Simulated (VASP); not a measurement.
Calculation: PBE GGA, VASP's PBE PAW potentials (set 64) (plane waves; VASP 6.6.1).

A VASP calculation is set up with these files.

**INCAR**
```
GGA = PE   ! PBE
LCHARG = .FALSE.
LREAL = .FALSE.   ! projection in real space or not
SIGMA = 0.1
ENCUT = 600   ! plane-wave cut-off (eV)
NELM = 100
SYSTEM = MgB2
EDIFF = 1E-7   ! SCF stop (eV)
LASPH = .TRUE.   ! aspherical one-centre terms
EDIFFG = -0.01   ! ionic stop
LWAVE = .FALSE.
ALGO = Normal   ! blocked Davidson
NSW = 30   ! most ionic steps
IBRION = 2
PREC = Accurate
ISMEAR = 1
ISIF = 2
```

### POSCAR
```
MgB2
1
    1.5010293572    -2.6460906273     0.0000000000
    1.5811055564     2.6923226511     0.0000000000
    0.0000000000     0.0000000000     3.5031296130
Mg B
1 2
Direct
  1.0000000000   1.0000000000   0.0000000000
  0.3333330000   0.6666670000   0.5000000000
  0.6666670000   0.3333330000   0.5000000000
```

KPOINTS:
```
Automatic mesh
0
G
 10 10 8
```

POTCAR, in this order: Mg B (PBE.64 set). Program: vasp_std.

What VASP printed:

### OSZICAR
```
       N       E                     dE             d eps       ncg     rms          rms(c)
DAV:   1     0.846999316475E+01    0.84700E+01   -0.42309E+03  4344   0.944E+02
DAV:   2    -0.166510127525E+02   -0.25121E+02   -0.23804E+02  5928   0.119E+02
DAV:   3    -0.169801131351E+02   -0.32910E+00   -0.32892E+00  5432   0.165E+01
DAV:   4    -0.169807044434E+02   -0.59131E-03   -0.59131E-03  6512   0.623E-01
DAV:   5    -0.169807048257E+02   -0.38231E-06   -0.38251E-06  5384   0.110E-02    0.522E+00
DAV:   6    -0.155700313050E+02    0.14107E+01   -0.23379E+00  4624   0.845E+00    0.254E+00
DAV:   7    -0.153130212819E+02    0.25701E+00   -0.12748E+00  5128   0.611E+00    0.744E-01
DAV:   8    -0.153126941468E+02    0.32714E-03   -0.78234E-02  4480   0.193E+00    0.325E-01
DAV:   9    -0.153077850424E+02    0.49091E-02   -0.15743E-02  4880   0.705E-01    0.539E-02
DAV:  10    -0.153077509033E+02    0.34139E-04   -0.86687E-04  5992   0.196E-01    0.227E-02
DAV:  11    -0.153077406010E+02    0.10302E-04   -0.93673E-05  4688   0.625E-02    0.426E-03
DAV:  12    -0.153077396685E+02    0.93251E-06   -0.50340E-06  4952   0.143E-02    0.552E-04
DAV:  13    -0.153077397010E+02   -0.32489E-07   -0.82989E-08  4664   0.249E-03
   1 F= -.15307740E+02 E0= -.15307799E+02  d E =-.153077E+02
       N       E                     dE             d eps       ncg     rms          rms(c)
DAV:   1    -0.153083434060E+02   -0.60374E-03   -0.30599E-02  4488   0.136E+00    0.717E-02
DAV:   2    -0.153082047889E+02    0.13862E-03   -0.36962E-04  5856   0.156E-01    0.353E-02
DAV:   3    -0.153081672647E+02    0.37524E-04   -0.16953E-04  5536   0.833E-02    0.387E-03
DAV:   4    -0.153081675526E+02   -0.28787E-06   -0.62477E-06  4752   0.224E-02    0.232E-03
DAV:   5    -0.153081675384E+02    0.14221E-07   -0.12068E-07  4320   0.296E-03
   2 F= -.15308168E+02 E0= -.15308248E+02  d E =-.427837E-03
       N       E                     dE             d eps       ncg     rms          rms(c)
DAV:   1    -0.153087004986E+02   -0.53295E-03   -0.58225E-02  4456   0.189E+00    0.935E-02
DAV:   2    -0.153084608975E+02    0.23960E-03   -0.65603E-04  5864   0.214E-01    0.468E-02
DAV:   3    -0.153083924007E+02    0.68497E-04   -0.29809E-04  5528   0.113E-01    0.516E-03
DAV:   4    -0.153083929687E+02   -0.56797E-06   -0.11412E-05  4736   0.303E-02    0.314E-03
DAV:   5    -0.153083929549E+02    0.13821E-07   -0.19723E-07  5384   0.389E-03
   3 F= -.15308393E+02 E0= -.15308488E+02  d E =-.653254E-03
       N       E                     dE             d eps       ncg     rms          rms(c)
DAV:   1    -0.153083955178E+02   -0.25491E-05   -0.31212E-04  4456   0.140E-01    0.674E-03
DAV:   2    -0.153083942685E+02    0.12493E-05   -0.35731E-06  5904   0.158E-02    0.335E-03
DAV:   3    -0.153083939190E+02    0.34950E-06   -0.15826E-06  5576   0.821E-03    0.353E-04
DAV:   4    -0.153083939222E+02   -0.31787E-08   -0.57154E-08  2536   0.218E-03
   4 F= -.15308394E+02 E0= -.15308490E+02  d E =-.654221E-03
       N       E                     dE             d eps       ncg     rms          rms(c)
DAV:   1    -0.153084360685E+02   -0.42149E-04   -0.28744E-03  4480   0.432E-01    0.213E-02
DAV:   2    -0.153084240189E+02    0.12050E-04   -0.32291E-05  5960   0.485E-02    0.107E-02
DAV:   3    -0.153084205256E+02    0.34933E-05   -0.14387E-05  5488   0.255E-02    0.111E-03
DAV:   4    -0.153084205573E+02   -0.31709E-07   -0.57465E-07  4768   0.680E-03
   5 F= -.15308421E+02 E0= -.15308532E+02  d E =-.266351E-04
```

### OUTCAR
```
------------------------ aborting loop because EDIFF is reached ----------------------------------------
  FORCE on cell =-STRESS in cart. coord.  units (eV):
  Direction    XX          YY          ZZ          XY          YZ          ZX
  --------------------------------------------------------------------------------------
  Total       -0.0547768     -0.1146775      0.0771720     -0.9933975      0.0000000      0.0000000
  in kB       -3.0458951     -6.3767081      4.2911946    -55.2384274      0.0000000      0.0000000
  external PRESSURE =      -1.7104695 kB  Pullay stress =       0.0000000 kB
  volume of cell :       28.81
      direct lattice vectors                 reciprocal lattice vectors
     1.501029357 -2.646090627  0.000000000     0.327333904 -0.192231587  0.000000000
     1.581105556  2.692322651  0.000000000     0.321712992  0.182495883  0.000000000
     0.000000000  0.000000000  3.503129613     0.000000000  0.000000000  0.285459035
 POSITION                                       TOTAL-FORCE (eV/Angst)
 -----------------------------------------------------------------------------------
      1.58111      2.69232      0.00000         0.000000      0.000000      0.000000
      1.56245      0.91539      1.75156        -0.003021      0.006183      0.000000
      1.51969     -0.86916      1.75156         0.003021     -0.006183      0.000000
 -----------------------------------------------------------------------------------
    total drift:                                0.000000      0.000000     -0.000000
  FREE ENERGIE OF THE ION-ELECTRON SYSTEM (eV)
  ---------------------------------------------------
  free  energy   TOTEN  =       -15.3084205573 eV

  energy  without entropy=      -15.3087538973  energy(sigma->0) =      -15.30853167

 reached required accuracy - stopping structural energy minimisation
```
(Selected blocks of OUTCAR.)

**CONTCAR**
```
MgB2
   1.00000000000000
     1.5010293572000000   -2.6460906273000000    0.0000000000000000
     1.5811055564000001    2.6923226511000000    0.0000000000000000
     0.0000000000000000    0.0000000000000000    3.5031296130000000
  Mg              B
     1     2
Direct
     0.0000000000000000    1.0000000000000000    0.0000000000000000
     0.3354751118352409    0.6697150734932937    0.5000000000000000
     0.6645248881647591    0.3302849265067063    0.5000000000000000
```

The compound is MgB2 in the AlB2 type structure. This cell was strained or had an atom moved on purpose. Symmetry was kept, so distortions that lower it aren't found.
